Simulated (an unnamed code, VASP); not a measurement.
# Be3N in two plane-wave programs

Aim: how closely do two programs agree when they are given the same cell, functional and k mesh? The cell is taken from a series of runs on this material, whose earlier steps may have relaxed, scaled, displaced or heated it; both programs get it as it stands.

Program: the unnamed code. Level of theory: plane waves, with VASP 6.6.1 beside it; PBEsol. Results are calculated unless marked as measured.

**1. The starting structure**

Symmetry: R-3c, No. 167, trigonal system. The conventional cell has a = 4.373 Å, b = 4.373 Å, c = 12.258 Å, α = 90.00°, β = 90.00°, γ = 120.00°. Nearest to N lie 6 Be at 1.79 Å. Nearest to Be lie 2 N at 1.79 Å. Farther neighbours and most contacts between anions are not listed.

Coordinates:

```
N Be
1.0
     2.18650    1.26238    4.08600
    -2.18650    1.26238    4.08600
     0.00000   -2.52475    4.08600
N Be
2 6
Direct
  0.50000 0.50000 0.50000
  0.00000 0.00000 0.00000
  0.07625 0.75000 0.42375
  0.75000 0.42375 0.07625
  0.42375 0.07625 0.75000
  0.92375 0.25000 0.57625
  0.25000 0.57625 0.92375
  0.57625 0.92375 0.25000
```

**2. VASP: relaxation of cell and atoms, PBEsol**

The relaxed volume is the usual yardstick between codes: in a stiff, nearly cubic crystal its relative difference is about their pressure difference at one cell divided by the bulk modulus.

Lines of VASP's logs that name or quote its potential files are left out.

INCAR reads:

```
SYSTEM = Be3N
PREC     = Accurate       ! precision mode
ENCUT    = 600            ! plane-wave cutoff, eV
EDIFF    = 1E-6           ! SCF threshold, eV
ISMEAR   = -1             ! smearing method
SIGMA    = 0.05           ! smearing width, eV
LREAL    = .FALSE.        ! projectors in reciprocal space
LASPH    = .TRUE.         ! aspherical terms in the spheres
NELM     = 100            ! most SCF steps
ALGO     = Normal         ! electronic algorithm
ISIF     = 3              ! what is computed and relaxed
LWAVE    = .FALSE.        ! write WAVECAR
LCHARG   = .FALSE.        ! write CHGCAR
GGA      = PS             ! functional
IBRION   = 2              ! ionic algorithm
NSW      = 90             ! ionic steps
EDIFFG   = -0.015         ! ionic threshold
```

POSCAR reads:

```
Be3N
1.0
    2.1865000000      1.2623763640      4.0860000000
   -2.1865000000      1.2623763640      4.0860000000
    0.0000000000     -2.5247527270      4.0860000000
N Be
2 6
Direct
    0.5000000000      0.5000000000      0.5000000000
    0.0000000000      0.0000000000      0.0000000000
    0.0762500020      0.7500000000      0.4237499980
    0.7500000000      0.4237499980      0.0762500020
    0.4237499980      0.0762500020      0.7500000000
    0.9237499980      0.2500000000      0.5762500020
    0.2500000000      0.5762500020      0.9237499980
    0.5762500020      0.9237499980      0.2500000000
```

KPOINTS reads:

```
regular mesh
0
G
  7 7 7
  0 0 0
```

PAW data sets: N and Be (PBE family, release 64).

Started as:

```console
$ mpirun -np 1 vasp_std > vasp.out
```

Numbers of over 12 decimals in the logs are rounded to 6 here.

What it wrote:

```text
[banner, memory and clock lines left out]
POSCAR found type information on POSCAR N Be
 POSCAR found :  2 types and       8 ions
|                                                                             |
|                                                                             |
|     You enforced a specific xc type in the INCAR file but a different       |
|     [... a line on the potential file left out ...]
|     I HOPE YOU KNOW WHAT YOU ARE DOING!                                     |
|                                                                             |

 LDA part: xc-table for (Slater+PW92), standard interpolation
 POSCAR, INCAR and KPOINTS ok, starting setup
 FFT: planning ... GRIDC
 FFT: planning ... GRID_SOFT
 FFT: planning ... GRID
 WAVECAR not read
 entering main loop
N       E                     dE             d eps       ncg     rms          rms(c)
DAV:   1     0.611000323842E+02    0.61100E+02   -0.10624E+04  1408   0.136E+03
DAV:   2    -0.380645282242E+02   -0.99165E+02   -0.96943E+02  2016   0.245E+02
DAV:   3    -0.448505944941E+02   -0.67861E+01   -0.67295E+01  1960   0.670E+01
DAV:   4    -0.449419990930E+02   -0.91405E-01   -0.91345E-01  1896   0.869E+00
DAV:   5    -0.449434254142E+02   -0.14263E-02   -0.14261E-02  2008   0.890E-01    0.913E+00
DAV:   6    -0.423184707913E+02    0.26250E+01   -0.13714E+01  1848   0.258E+01    0.348E+00
DAV:   7    -0.423026638284E+02    0.15807E-01   -0.59720E-01  1720   0.642E+00    0.240E+00
DAV:   8    -0.422842036364E+02    0.18460E-01   -0.27435E-01  1816   0.394E+00    0.117E+00
DAV:   9    -0.422642712865E+02    0.19932E-01   -0.77921E-02  1904   0.201E+00    0.266E-01
DAV:  10    -0.422645557643E+02   -0.28448E-03   -0.54582E-03  1840   0.607E-01    0.603E-02
DAV:  11    -0.422645394282E+02    0.16336E-04   -0.35539E-04  2008   0.124E-01    0.432E-02
DAV:  12    -0.422645226030E+02    0.16825E-04   -0.78008E-05  1960   0.754E-02    0.592E-03
DAV:  13    -0.422645225338E+02    0.69216E-07   -0.46366E-06  1840   0.198E-02
   1 F= -.42264523E+02 E0= -.42251694E+02  d E =-.422645E+02
[... from here on, the cycles between the ionic steps are left out ...]
   2 F= -.42581600E+02 E0= -.42570649E+02  d E =-.317077E+00
   3 F= -.42582109E+02 E0= -.42571038E+02  d E =-.317587E+00
   4 F= -.42581984E+02 E0= -.42570850E+02  d E =-.317462E+00
   5 F= -.42584023E+02 E0= -.42572791E+02  d E =-.203842E-02
   6 F= -.42585341E+02 E0= -.42573964E+02  d E =-.335710E-02
   7 F= -.42585884E+02 E0= -.42574403E+02  d E =-.542229E-03
   8 F= -.42585887E+02 E0= -.42574398E+02  d E =-.545163E-03
       N       E                     dE             d eps       ncg     rms          rms(c)
DAV:   1    -0.425860587754E+02   -0.17233E-03   -0.62040E-03  1904   0.631E-01    0.521E-02
DAV:   2    -0.425860080440E+02    0.50731E-04   -0.15137E-04  1888   0.108E-01    0.227E-02
DAV:   3    -0.425859969816E+02    0.11062E-04   -0.21757E-05  1984   0.365E-02    0.806E-03
DAV:   4    -0.425859946266E+02    0.23551E-05   -0.46193E-06  1752   0.162E-02    0.204E-03
DAV:   5    -0.425859944407E+02    0.18590E-06   -0.56963E-07   992   0.794E-03
   9 F= -.42585994E+02 E0= -.42574360E+02  d E =-.107847E-03
[... lines that VASP prints between these steps are left out, but for these:]
 ZBRENT: interpolating
 ZBRENT: accuracy reached
 reached required accuracy - stopping structural energy minimisation
```

OUTCAR, selected parts (step 2):

```text
 ion  position               nearest neighbor table
   1  0.500  0.500  0.500-   3 1.79   6 1.79   4 1.79   7 1.79   5 1.79   8 1.79
   2  0.000  0.000  0.000-   4 1.79   7 1.79   6 1.79   3 1.79   5 1.79   8 1.79
   3  0.076  0.750  0.424-   1 1.79   2 1.79
   4  0.750  0.424  0.076-   2 1.79   1 1.79
   5  0.424  0.076  0.750-   1 1.79   2 1.79
   6  0.924  0.250  0.576-   1 1.79   2 1.79
   7  0.250  0.576  0.924-   2 1.79   1 1.79
   8  0.576  0.924  0.250-   1 1.79   2 1.79

----------------------------------------------------------------------------------------

  volume of cell :      67.6687

  direct lattice vectors                    reciprocal lattice vectors
     2.186500000  1.262376364  4.086000000     0.228675966  0.132026131  0.081579377
    -2.186500000  1.262376364  4.086000000    -0.228675966  0.132026131  0.081579377
     0.000000000 -2.524752727  4.086000000     0.000000000 -0.264052261  0.081579377

 Following reciprocal coordinates:
            Coordinates               Weight
  0.000000  0.000000  0.000000      1.000000
  0.142857  0.000000  0.000000      6.000000
  0.285714  0.000000 -0.000000      6.000000
  0.428571  0.000000  0.000000      6.000000
  0.142857  0.142857  0.000000      6.000000
  0.285714  0.142857 -0.000000     12.000000
  0.428571  0.142857  0.000000     12.000000
 -0.428571  0.142857  0.000000     12.000000
[...]
6       0.6969      2.00000
      7       1.4281      2.00000
      8       1.9672      2.00000
      9       4.6360      2.00000
     10       5.6674      2.00000
     11       7.9892      0.07741
     12       8.7354      0.00000
     13       9.7406      0.00000
     14      10.0442      0.00000
     15      11.9109      0.00000
     16      13.6882      0.00000

 k-point    14 :      -0.2857    0.2857    0.0000
  band No.  band energies     occupation
      1      -9.8447      2.00000
      2      -9.5600      2.00000
      3      -1.6984      2.00000
      4      -1.1131      2.00000
      5      -0.6742      2.00000
      6       0.0771      2.00000
      7       1.0646      2.00000
      8       2.0553      2.00000
      9       4.9279      2.00000
     10       5.6268      2.00000
     11       7.2015      1.99999
     12       9.0586      0.00000
     13       9.3129      0.00000
     14      10.4879      0.00000
     15      12.5552      0.00000
     16      13.4284      0.00000

 k-point    15 :       0.4286    0.4286    0.0000
  band No.  band energies     occupation
      1      -9.9535      2.00000
      2      -9.4136      2.00000
      3      -2.3823      2.00000
      4      -1.4872      2.00000
      5      -0.6854      2.00000
      6       1.7294      2.00000
      7       2.0371      2.00000
      8       2.2612      2.00000
      9       2.6356      2.00000
     10       6.0101      2.00000
     11       7.4338      1.99926
     12       8.9953      0.00000
     13      10.9212      0.00000
     14      10.9812      0.00000
     15      11.5278      0.00000
     16      12.7967      0.00000

 k-point    16 :      -0.4286    0.4286    0.0000
  band No.  band energies     occupation
      1      -9.8707      2.00000
      2      -9.4800      2.00000
      3      -2.4067      2.00000
      4      -1.4362      2.00000
      5      -0.8957      2.00000
      6       1.3887      2.00000
      7       1.8700      2.00000
      8       2.1960      2.00000
      9       3.3656      2.00000
     10       6.3206      2.00000
     11       7.2824      1.99996
     12       9.4031      0.00000
     13      10.4554      0.00000
     14      10.6718      0.00000
     15      11.1982      0.00000
     16      13.0166      0.00000

 [... further k-points ...]

------------------------ aborting loop because EDIFF is reached ----------------------------------------

  FORCE on cell =-STRESS in cart. coord.  units (eV):
  Direction    XX          YY          ZZ          XY          YZ          ZX
  --------------------------------------------------------------------------------------
  augment     0.84572     0.84572     0.82802     0.00000     0.00000    -0.00000
  -------------------------------------------------------------------------------------
  Total        0.0056027      0.0056027     -0.0093086      0.0000000     -0.0000000      0.0000000
  in kB        0.1477751      0.1477751     -0.2455216      0.0000000     -0.0000000      0.0000000
  external PRESSURE =       0.0166762 kB  Pullay stress =       0.0000000 kB

 VOLUME and BASIS-vectors are now :
 -----------------------------------------------------------------------------
  energy-cutoff  :      600.00
  volume of cell :       60.74
      direct lattice vectors                 reciprocal lattice vectors
     2.107673090  1.216865626  3.947367775     0.237228440  0.136963904  0.084444458
    -2.107673090  1.216865626  3.947367775    -0.237228440  0.136963904  0.084444458
     0.000000000 -2.433731251  3.947367775     0.000000000 -0.273927808  0.084444458

 POSITION                                       TOTAL-FORCE (eV/Angst)
 -----------------------------------------------------------------------------------
      0.00000      0.00000      5.92105         0.000000      0.000000     -0.000000
     -0.00000      0.00000      0.00000        -0.000000      0.000000     -0.000000
     -1.42196     -0.02918      4.93421        -0.001165     -0.002018      0.000000
      0.68571      1.24605      4.93421        -0.001165      0.002018     -0.000000
      0.73626     -1.21687      4.93421         0.002330     -0.000000     -0.000000
      1.42196      0.02918      6.90789         0.001165      0.002018     -0.000000
     -0.68571     -1.24605      6.90789         0.001165     -0.002018      0.000000
     -0.73626      1.21687      6.90789        -0.002330      0.000000      0.000000
 -----------------------------------------------------------------------------------
    total drift:                                0.000000      0.000000     -0.000000

  FREE ENERGIE OF THE ION-ELECTRON SYSTEM (eV)
  ---------------------------------------------------
  free  energy   TOTEN  =       -42.5859944407 eV

  energy  without entropy=      -42.5627250150  energy(sigma->0) =      -42.57435973

 reached required accuracy - stopping structural energy minimisation

[... 8 further parts left out ...]
```

[end of part 1 of 2]

[Lines on the potential files, build, host, timing and source positions are cut from VASP's logs without a mark.]

[Logs are printed without paths, hosts, clocks, repeated set-up lines and the standing remarks that a program may print on its own settings, such as how far it seeks lower states.]

[Hosts, paths, dates, database ids (printed as entryN), source tags and the programs' standing remarks are cut or masked in the printed files.]

[VASP runs that did not converge can be left out without a line of their own.]
